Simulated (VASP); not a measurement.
A run of VASP 6.6.1 is set up as follows.

Contents of INCAR:

```
  ALGO = Fast
  EDIFF = 1E-6
  ENCUT = 520
  GGA = PE
  ISIF = 2
  ISMEAR = -1
  LASPH = T
  LCHARG = F
  LREAL = F
  LWAVE = F
  NBANDS = 22
  NELM = 100
  PREC = Accurate
  SIGMA = 0.05
```

KPOINTS

```
k-points
0
Gamma
  9 9 9
```

POSCAR

```
BiRh
1.0
    0.0000000000      3.0531315903      3.0531315903
    3.0531315903      0.0000000000      3.0531315903
    3.0531315903      3.0531315903      0.0000000000
Rh Bi
1 1
Direct
   -0.0131013023      0.0131013023      0.0131013023
    0.2500000000      0.2500000000      0.2500000000
```

Potentials or basis: VASP PAW PBE potentials, release 64 (Rh_pv, Bi_d).

Launch:

```console
$ cat potpaw_PBE.64/Rh_pv/POTCAR potpaw_PBE.64/Bi_d/POTCAR > POTCAR
$ mpirun -np 1 vasp_std > vasp.out
```

(1) Predict the pressure.

(2) Estimate the largest force.

Answers

(1) 0.3 GPa.

(2) 0.668 eV/Å.

Time and hardware: the PBE single point behind this (2 atoms in its input) took 50 s of wall time on one MPI rank of Intel Xeon 6975P-C (Granite Rapids). The host was shared with other jobs, which can slow a run.
